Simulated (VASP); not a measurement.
Consider the following.

```
CELL_PARAMETERS angstrom
      3.18460     0.00000     0.00000
     -1.59230     2.75794     0.00000
      0.00000     0.00000    29.20444
ATOMIC_POSITIONS crystal
  Mo 0.66667 0.33333 0.37857
  Mo 0.33333 0.66667 0.62143
  S  0.33333 0.66667 0.44123
  S  0.33333 0.66667 0.31591
  S  0.66667 0.33333 0.68409
  S  0.66667 0.33333 0.55877
```

Level of theory: PBE GGA, VASP's PBE PAW potentials (set 64) (plane waves; VASP). Settings: PREC = Normal, EDIFF = 1E-5, 400 eV cut-off, 12×12×1 Γ-centred mesh, Gaussian smearing of 0.050 eV, potentials Mo_sv S.

The ions and cell shape at fixed volume are relaxed. What does this cell relax into?

```
CELL_PARAMETERS angstrom
      3.18213     0.00000     0.00000
     -1.59107     2.75581     0.00000
      0.00000     0.00000    29.24976
ATOMIC_POSITIONS crystal
  Mo 0.66667 0.33333 0.37847
  Mo 0.33333 0.66667 0.62153
  S  0.33333 0.66667 0.43188
  S  0.33333 0.66667 0.32505
  S  0.66667 0.33333 0.67495
  S  0.66667 0.33333 0.56812
```

How much energy does the relaxation gain?

The energy (σ→0) changes by -348.7 meV/atom, in 12 ionic steps.

The cell is a sheet with vacuum, built from MoS2 (2H layered).
